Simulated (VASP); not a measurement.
```
AuZn
1.0
    3.19681     0.00000     0.00000
    0.00000     3.09254     0.00000
    0.00000     0.00000     3.20341
Zn Au
1 1
Direct
  0.50000   0.50000   0.50000
  0.02514   0.00000   0.00000
```

The base run (VASP): PBE GGA, plane waves, VASP's PBE PAW potentials (set 64). Settings: 400 eV cut-off, 10×11×10 Γ-centred mesh, first-order Methfessel-Paxton smearing of 0.10 eV, potentials Zn Au.

One setting is varied; ΔE counts from the most expensive setting. The base run took about 80 core-seconds. Costs are core time on shared hosts, one run each; read them as rough ratios.

Pressures at a finite cut-off, here 400 eV, hold a Pulay part, which wasn't tested here.

```csv
setting,cost over the base run,electronic steps,ΔE (meV/atom),pressure (GPa)
KPOINTS 1×1×1 Γ-centred mesh,about 1/7,11,-127.4,7.29
KPOINTS 3×3×3 Γ-centred mesh,about 1/5,11,117.3,0.52
KPOINTS 4×4×4 Γ-centred mesh,about 1/4,12,10.8,2.75
KPOINTS 7×8×7 Γ-centred mesh,about 1/2,12,1.0,2.75
KPOINTS 8×9×8 Γ-centred mesh,within a factor of 2,12,-1.2,2.82
base run,reference,12,-1.4,2.74
KPOINTS 13×14×13 Γ-centred mesh,within a factor of 2,12,-0.5,2.89
KPOINTS 15×16×15 Γ-centred mesh,about 2 times,12,0.0,2.73
```

Left out are runs that failed, have no time on record or changed the cell.

The compound is AuZn in the CsCl type structure. The cell was not relaxed at this level, it is distorted from the ideal structure.
